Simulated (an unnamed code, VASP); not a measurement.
# Te3Pb4Se in two plane-wave programs, part 2 of 2

One calculation is typed for both programs; each brings its own data sets. How far apart do they land? The cell is generated by rule, not measured, and may not be a known phase. The cell is taken from a series of runs on this material, whose earlier steps may have relaxed, scaled, displaced or heated it; both programs get it as it stands.

VASP 6.6.1 and the unnamed code.

So far: The starting structure; VASP: single point, HSE06.

The structure was built from a prototype and need not be the compound's stable phase.

## 3. The unnamed code: single point, HSE06

Level of this step: the unnamed code beside VASP: Kohn-Sham DFT, plane waves, HSE06 (unnamed code).

The unnamed code runs on its PAW soft_1 files.

The same cell, functional and mesh now go to the unnamed code, which takes its cutoff from its data sets.

Contents of input.yaml:

```yaml
crystal:
  lattice:
    - [0.0, 6.3001038091, 6.3001038091]
    - [6.299590019, 0.0008400511, 6.2992637579]
    - [6.299590019, 6.2992637579, 0.0008400511]
  atoms:
    - { symbol: Te, position: [0.25, 0.25, 0.25] }
    - { symbol: Te, position: [0.25, 0.25, 0.75] }
    - { symbol: Te, position: [0.25, 0.75, 0.25] }
    - { symbol: Te, position: [0.25, 0.75, 0.75] }
    - { symbol: Te, position: [0.75, 0.25, 0.25] }
    - { symbol: Se, position: [0.75, 0.25, 0.75] }
    - { symbol: Se, position: [0.75, 0.75, 0.25] }
    - { symbol: Te, position: [0.75, 0.75, 0.75] }
    - { symbol: Pb, position: [-0.0103001879, 0.0, 0.0] }
    - { symbol: Pb, position: [-0.005260966, 0.005260966, 0.505260966] }
    - { symbol: Pb, position: [-0.005260966, 0.505260966, 0.005260966] }
    - { symbol: Pb, position: [-0.0103001879, 0.5, 0.5] }
    - { symbol: Pb, position: [0.5103001879, 0.0, 0.0] }
    - { symbol: Pb, position: [0.505260966, -0.005260966, 0.494739034] }
    - { symbol: Pb, position: [0.505260966, 0.494739034, -0.005260966] }
    - { symbol: Pb, position: [0.5103001879, 0.5, 0.5] }
kpoints:
  mp_grid: { grid: [2, 2, 2] }
  band_path:
    path:
      - [0.0, 0.0, 0.0]
      - [0.5, 0.0, 0.0]
      - [0.0, 0.5, 0.0]
      - [0.0, 0.0, 0.5]
      - [0.5, 0.5, 0.5]
    npoints: 1
hamiltonian:
  xc: hse06
  pseudopotentials: { kind: paw, paw: { folder: soft_1 } }
scf:
  occupations: { method: fixed }
  n_extra_bands: 9
output:
  eigenvalues: true
```

Command:

```
$ dft run input.yaml --threads 4 --pin off --max-ram 17510MiB --backend cpu --events-out ev --progress --plain --runs-dir out
```

Numbers of over 12 decimals in the logs are rounded to 6 here.

Log:

```text
scf.n_extra_bands = 9 over 120 filled bands (N_el = 240.0): the run solves 129 bands
Engine: dft, aarch64-unknown-linux-gnu
Pseudopotentials: kind: paw
Pseudopotential: Te, paw, valence charge 16, recommended cutoff 420 eV (normal), soft_1/Te.paw
Pseudopotential: Se, paw, valence charge 16, recommended cutoff 420 eV (normal), soft_1/Se.paw
Pseudopotential: Pb, paw, valence charge 14, recommended cutoff 420 eV (normal), soft_1/Pb.paw
Functional definition: HSE06
  parameter a = 0.25
  parameter omega = 0.11/bohr
  exchange = pbe_x - a*pbe_x_sr(omega) + a*exact_x_sr(omega)
  correlation = pbe_c
davidson cushion auto → on  (no smearing: the cushion is to keep the highest requested band from converging to the state above it; pin scf.eigensolver.cushion to override)
Crystal: 16 atoms, lattice volume = 499.945 Å³
Basis set: ecut = 420 eV, 9841 PW (Γ)
Bands: 129, of which v1, the nominal top of the filled ones, is band 120 counted from 1 (119 counted from 0)
Symmetry: 16 space group operations
Space group: Cmmm (ITA 65), of the structure as read, at distance tolerance 7.9e-5 Å
k-points: 5 of 8
Non-local potential: Te, projectors of the file, l = 0: 2, l = 1: 2, l = 2: 2, l = 3: 1
Non-local potential: Se, projectors of the file, l = 0: 2, l = 1: 2, l = 2: 3, l = 3: 1
Non-local potential: Pb, projectors of the file, l = 0: 2, l = 1: 2, l = 2: 2, l = 3: 1
PAW form: soft (Blöchl's): semilocal exchange-correlation on the pseudo side does not see the compensation charge
PAW frozen core: Te, regenerated for the run's functional, and the local potential with it (the file was generated under x = pbe(κ = 0.804, μ = 0.219515), c = pbe(β = 0.066725))
PAW frozen core: Se, regenerated for the run's functional, and the local potential with it (the file was generated under x = pbe(κ = 0.804, μ = 0.219515), c = pbe(β = 0.066725))
PAW frozen core: Pb, regenerated for the run's functional, and the local potential with it (the file was generated under x = pbe(κ = 0.804, μ = 0.219515), c = pbe(β = 0.066725))
PAW one-centre angular grid: Te, 590 points (default); XC on 64 Gauss nodes
PAW one-centre angular grid: Se, 590 points (default); XC on 64 Gauss nodes
PAW one-centre angular grid: Pb, 590 points (default); XC on 64 Gauss nodes
Initial density: superposition of atomic densities (chi_scale 0.1, normalization cell, long waves kept (reshape's long-wave potential 0.11 eV rms))
Initial wavefunctions: pseudopotential atomic-orbital guess
Functional: x = pbe(κ = 0.804, μ = 0.219515), c = pbe(β = 0.066725), warm-up for x = pbe(κ = 0.804, μ = 0.219515) + 0.25 (exact − pbe) at short range (hse, ω = 0.207870 Å⁻¹), c = pbe(β = 0.066725); HSE06 as pw.x's `hse` composes it (authors' and Libxc's form: `xc: wpbeh`)
SCF iter   1: F=—  HF=-148099.006926 eV  |F-HF|=—  |Δ(HF+E_count)|=         —  Δρ=2.83e-2  dr2=1.46e1  ethr=1.00e-1  ⟨swp⟩=4.4  Hψ=1728  notcnv=0
preconditioner: auto → none  [insulator: Δε(μ)=0.395 eV  Ē_g=12.761 eV  n_scr=112 (ndim 8)  ℏωp=21.0 eV  f_vac=0.000]
SCF iter   2: F=—  HF=-148098.041024 eV  |F-HF|=—  |Δ(HF+E_count)|=   9.66e-1  Δρ=2.15e-2  dr2=1.20e1  ethr=6.09e-3  ⟨swp⟩=5.6  Hψ=1788  notcnv=0
iter 3 solved again at ethr=1.92e-4 eV; its pass at ethr=5.02e-3 eV (dr2=4.60e-1 eV) is discarded
SCF iter   3: F=—  HF=-148095.597049 eV  |F-HF|=—  |Δ(HF+E_count)|=    2.44e0  Δρ=6.72e-3  dr2=5.27e-1  ethr=1.92e-4  ⟨swp⟩=4.6  Hψ=3230  notcnv=0
SCF iter   4: F=—  HF=-148095.497515 eV  |F-HF|=—  |Δ(HF+E_count)|=   9.95e-2  Δρ=3.35e-3  dr2=4.38e-2  ethr=1.92e-4  ⟨swp⟩=3.4  Hψ=1455  notcnv=0
SCF iter   5: F=—  HF=-148095.501153 eV  |F-HF|=—  |Δ(HF+E_count)|=   3.64e-3  Δρ=7.69e-4  dr2=3.27e-3  ethr=1.82e-5  ⟨swp⟩=4.4  Hψ=1726  notcnv=0
SCF iter   6: F=—  HF=-148095.501506 eV  |F-HF|=—  |Δ(HF+E_count)|=   3.53e-4  Δρ=2.18e-4  dr2=2.35e-4  ethr=1.36e-6  ⟨swp⟩=4.0  Hψ=1702  notcnv=0
SCF iter   7: F=—  HF=-148095.501606 eV  |F-HF|=—  |Δ(HF+E_count)|=   1.00e-4  Δρ=7.93e-5  dr2=7.51e-5  ethr=9.80e-8  ⟨swp⟩=4.4  Hψ=2015  notcnv=0  defer=1
SCF iter   8: F=-148095.501593 eV  HF=-148095.501594 eV  |F-HF|=6.30e-7  |Δ(HF+E_count)|=   1.25e-5  Δρ=3.04e-5  dr2=3.98e-6  ethr=3.13e-8  ⟨swp⟩=3.8  Hψ=1567  notcnv=0  defer=1
SCF 1 stopped early in 8 iterations: F = -148095.501593 eV  dr2 = 3.98e-6
  greatest PAW one-centre occupation: 1.000 electrons in one spin orbital (limit 2), on the Se atom at site 6 (counted from 0), in its partial waves of l = 2
Initial density: handed on by an earlier stage of this run
Initial wavefunctions: those handed on with the density
Functional: x = pbe(κ = 0.804, μ = 0.219515) + 0.25 (exact − pbe) at short range (hse, ω = 0.207870 Å⁻¹), c = pbe(β = 0.066725); HSE06 as pw.x's `hse` composes it (authors' and Libxc's form: `xc: wpbeh`)
[...]
preconditioner: auto → none  [insulator: Δε(μ)=0.637 eV  Ē_g=14.695 eV  n_scr=112 (ndim 8)  ℏωp=21.0 eV  f_vac=0.010]
SCF iter   2: F=—  HF=-148153.467992 eV  |F-HF|=—  |Δ(HF+E_count)|=   4.13e-2  Δρ=1.53e-3  dr2=1.32e-2  ethr=1.66e-8  ⟨swp⟩=7.2  Hψ=3347  notcnv=0
SCF iter   3: F=—  HF=-148153.519145 eV  |F-HF|=—  |Δ(HF+E_count)|=   5.12e-2  Δρ=1.02e-3  dr2=5.92e-3  ethr=1.66e-8  ⟨swp⟩=7.4  Hψ=3200  notcnv=0
SCF iter   4: F=—  HF=-148153.517264 eV  |F-HF|=—  |Δ(HF+E_count)|=   1.88e-3  Δρ=1.93e-4  dr2=4.15e-4  ethr=1.66e-8  ⟨swp⟩=5.2  Hψ=2695  notcnv=0
SCF iter   5: F=—  HF=-148153.519133 eV  |F-HF|=—  |Δ(HF+E_count)|=   1.87e-3  Δρ=1.94e-4  dr2=3.83e-4  ethr=1.66e-8  ⟨swp⟩=5.0  Hψ=2276  notcnv=0
SCF iter   6: F=-148153.519011 eV  HF=-148153.519014 eV  |F-HF|=2.45e-6  |Δ(HF+E_count)|=   1.20e-4  Δρ=2.98e-5  dr2=1.89e-5  ethr=1.66e-8  ⟨swp⟩=4.8  Hψ=2040  notcnv=0
SCF 2 stopped early in 6 iterations: F = -148153.519011 eV  dr2 = 1.89e-5
hybrid outer 1: dexx = +6.095e-2 eV, tail = 3.20e-4 eV
Exchange kernel: α = 0.2500, screened, ω = 0.2079 Å⁻¹, Wigner–Seitz truncation, v(0) = 1038.2543 eV·Å³, q-mesh 2×2×2, nearest image of the exchange supercell L = 17.81 Å, pair-density grid 36×36×36, without the augmentation charges, whose exchange is taken in its separable form by FFT convolution over the k-point mesh (sized by the pseudopotential files, 50×50×50 at the most), smooth part of the exact exchange by density-matrix convolution
Frozen-core exchange: fock
SCF iter   1: F=—  HF=-148153.517251 eV  |F-HF|=—  |Δ(HF+E_count)|=         —  Δρ=3.09e-5  dr2=8.19e-6  ethr=6.66e-7  ⟨swp⟩=2.0  Hψ=1420  notcnv=0
preconditioner: auto → none  [insulator: Δε(μ)=0.657 eV  Ē_g=14.677 eV  n_scr=112 (ndim 8)  ℏωp=21.0 eV  f_vac=0.010]
iter 2 solved again at ethr=1.66e-10 eV; its pass at ethr=3.18e-9 eV (dr2=3.99e-7 eV) is discarded
SCF iter   2: F=—  HF=-148153.517263 eV  |F-HF|=—  |Δ(HF+E_count)|=   1.20e-5  Δρ=1.63e-5  dr2=8.95e-7  ethr=1.66e-10  ⟨swp⟩=3.0  Hψ=3745  notcnv=0
SCF iter   3: F=—  HF=-148153.517266 eV  |F-HF|=—  |Δ(HF+E_count)|=   3.11e-6  Δρ=9.11e-6  dr2=3.04e-7  ethr=1.66e-10  ⟨swp⟩=5.0  Hψ=2063  notcnv=0
SCF iter   4: F=-148153.517266 eV  HF=-148153.517266 eV  |F-HF|=7.10e-9  |Δ(HF+E_count)|=   2.17e-8  Δρ=4.01e-6  dr2=3.82e-8  ethr=1.10e-10  ⟨swp⟩=3.6  Hψ=1500  notcnv=0
SCF 3 converged in 4 iterations: F = -148153.517266 eV  dr2 = 3.82e-8
hybrid outer 2: dexx = +3.299e-6 eV, tail = 1.70e-7 eV, Δε = 2.52e-3 eV (about 9.62e-5 eV left of the loop's levels)
the search or the solves at the SCF's close seem to have found levels that the self-consistency loop had missed (the run counts 1). By its estimate they hold under 1e-12 electrons; where the run keeps them, the occupations were computed again with them
NSCF: frozen V_eff on 5 k-points
hybrid SCF converged: 2 outer / 10 inner (+8 warm-up), last move |dexx| = 3.30e-6 eV, tail = 1.70e-7 eV
Stability not checked: this state was not tested for a lower state beside it, because the functional holds exact exchange (a hybrid, or Hartree-Fock), whose exchange loop this test does not read (fock_operator; see scf.lower_state_search)
Free energy (F): -148153.517266 eV
Frozen-core exchange: fock
Harris-Foulkes:  -148153.517266 eV  (|F-HF|=7.10e-9)
Internal energy: -148153.517266 eV  (E = F + TS)
E sigma→0 (E₀):  -148153.517266 eV
Fermi energy:    9.256650 eV
--- Per-component energies (eV) ---
  E_band       = -3101.556570
  E_kinetic    = 3594.003805
  E_local      = -23342.394792  (includes V_loc(G=0)·N_el)
  E_nonlocal   = 2123.139496
  E_hartree    = 10914.319439
  E_xc         = -2048.457052
  E_vxc        = -1525.415406  (∫ρ·V_xc dr)
  E_exx        = -659.010780  (= α·E_x^exact, valence–valence)
  E_paw        = -115340.733488  (= ΣΔE_a)
  E_vpaw       = -4461.502693  (= ΣTr[D̂ρ^β])
  E_aug_tail   = -0.000222  (compensation charges beyond the density's cutoff)
  E_ewald      = -23393.803611
  E_core_change = -0.580062  (= ΣΔE_core)
  E_smearing   = -0.000000  (= −TS)
  E_closure    = -0.000000  (closes the sum)
  Σ components = -148153.517266   (vs F -148153.517266, Δ=2.91e-11)
--- Band table (eV; the first three rows and the last of 5) ---
  k-point 0: bands = [... 116 lower, 9.1695, 9.1776, 9.2542, 9.2567, 9.9140, 9.9362, 10.3251, 10.3447, ... 5 higher]
  k-point 1: bands = [... 116 lower, 7.5441, 7.5441, 8.3301, 8.3301, 11.7286, 11.7286, 12.1730, 12.1730, ... 5 higher]
  k-point 2: bands = [... 116 lower, 8.3974, 8.5007, 8.5082, 8.6963, 10.9111, 11.0791, 11.1926, 11.2223, ... 5 higher]
  k-point 4: bands = [... 116 lower, 8.4241, 8.4241, 8.5443, 8.5443, 10.8782, 10.8782, 11.2678, 11.2678, ... 5 higher]
```

Run time: 5.1 min. Hardware: 4 threads of Arm Neoverse V1, shared host; peak memory 6.3 GiB.

## 4. Side by side

Known differences besides the potentials themselves: exact exchange at q = 0 is treated differently, which shows on coarse meshes; VASP keeps PBE cores, the unnamed code makes them for the functional; fixed occupations in the unnamed code, narrow Gaussian smearing in VASP; the data sets hold 240 valence electrons in the unnamed code (on its PAW soft_1 files) and 160 in VASP; the cutoff is 420 eV in the unnamed code and 400 eV in VASP; VASP takes a coarser grid for exact exchange (PRECFOCK = Fast). Total energies have different zeros and are not compared.

Both answers:

```csv
quantity,unnamed code,VASP,difference
gap on the k mesh (eV),0.657,0.635,+0.022
```

A gap on the mesh is an upper bound, since the band edges may lie between its points; neither run holds spin-orbit coupling, which can move the band edges of a compound of Pb.

## 5. Results

```
difference in gap on the k mesh (single point, HSE06) : 0.022 eV
```

In words: The difference in gap on the k mesh is 0.022 eV (single point, HSE06), within the 0.08 eV picked in this series as the mark of a large difference. The data sets hold unlike numbers of valence electrons (240 in the unnamed code and 160 in VASP), so part of the differences may come from the potentials. How closely two codes agree says nothing of how well the functional describes the real material.

[Lines on the potential files, build, host, timing and source positions are cut from VASP's logs without a mark.]

[Logs are printed without paths, hosts, clocks, repeated set-up lines and the standing remarks that a program may print on its own settings, such as how far it seeks lower states.]

[Hosts, paths, dates, database ids (printed as entryN), source tags and the programs' standing remarks are cut or masked in the printed files.]

[VASP runs that did not converge can be left out without a line of their own.]
